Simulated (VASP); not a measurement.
Input:

```
AlNi3
1.0
    3.51857     0.00000     0.00000
    0.00000     3.51857     0.00000
    0.00000     0.00000     3.51857
Al Ni
1 3
Cartesian
  0.00000   0.00000   0.00000
  0.00000   1.75929   1.75929
  1.75929   0.00000   1.75929
  1.75929   1.75929   0.00000
```
Starting moments (μB, in the order of the record's atoms Al Ni Ni Ni): 0.0 0.2 0.2 0.2.

Calculation: PBEsol GGA, VASP's PBE PAW potentials (set 64) (plane waves; VASP). Run with 480 eV cut-off, 12×12×12 Γ-centred mesh, first-order Methfessel-Paxton smearing of 0.10 eV, potentials Al Ni.

Each row applies one change to this cell, which was relaxed at other settings and keeps the small stress of the first row; at a fixed cut-off the stress holds a Pulay part, so it need not integrate to ΔE exactly. Stress is in GPa, positive when the cell is compressed.

| change | ΔE (meV/atom) | σxx | σyy | σzz | largest shear component, with its sign (GPa) | largest force (eV/Å) | moment (μB) |
|---|---|---|---|---|---|---|---|
| none | 0.0 | 0.15 | 0.15 | 0.15 | 0.00 | 0.000 | 0.70 |
| uniaxial strain of +0.5 % along z | 0.2 | -0.66 | -0.66 | -1.20 | 0.00 | 0.000 | 0.71 |
| uniaxial strain of -0.5 % along z | 0.3 | 1.01 | 1.01 | 1.54 | 0.00 | 0.000 | 0.70 |
| uniaxial strain of +1.0 % along z | 0.8 | -1.44 | -1.44 | -2.50 | 0.00 | 0.000 | 0.71 |
| uniaxial strain of -1.0 % along z | 1.1 | 1.90 | 1.90 | 2.94 | 0.00 | 0.000 | 0.70 |
| uniaxial strain of +1.5 % along z | 1.9 | -2.23 | -2.23 | -3.80 | 0.00 | 0.000 | 0.71 |
| uniaxial strain of -1.5 % along z | (withheld) | (withheld) | (withheld) | (withheld) | (withheld) | (withheld) | (withheld) |
| uniaxial strain of +2.0 % along z | 3.4 | -2.94 | -2.94 | -5.03 | 0.00 | 0.000 | 0.71 |
| uniaxial strain of -2.0 % along z | (withheld) | (withheld) | (withheld) | (withheld) | (withheld) | (withheld) | (withheld) |
| uniaxial strain of +2.5 % along z | 5.3 | -3.66 | -3.66 | -6.28 | 0.00 | 0.000 | 0.71 |
| uniaxial strain of -2.5 % along z | 6.3 | 4.81 | 4.81 | 7.22 | 0.00 | 0.000 | 0.68 |

Task: Complete the blanks.

Result: 
- uniaxial strain of -2.0 % along z, ΔE (meV/atom): 4.1
- uniaxial strain of -2.0 % along z, σxx: 3.81
- uniaxial strain of -2.0 % along z, σyy: 3.81
- uniaxial strain of -2.0 % along z, σzz: 5.78
- uniaxial strain of -2.0 % along z, largest shear component, with its sign (GPa): 0.00
- uniaxial strain of -2.0 % along z, largest force (eV/Å): 0.000
- uniaxial strain of -2.0 % along z, moment (μB): 0.69
- uniaxial strain of -1.5 % along z, ΔE (meV/atom): 2.3
- uniaxial strain of -1.5 % along z, σxx: 2.83
- uniaxial strain of -1.5 % along z, σyy: 2.83
- uniaxial strain of -1.5 % along z, σzz: 4.35
- uniaxial strain of -1.5 % along z, largest shear component, with its sign (GPa): 0.00
- uniaxial strain of -1.5 % along z, largest force (eV/Å): 0.000
- uniaxial strain of -1.5 % along z, moment (μB): 0.69

Failed runs are left out, and for metals the shear rows, which the mesh's noise covers.

The compound is Ni3Al in the L1_2 structure. The spin order is the one that the start imposed; others were not tried in this run.
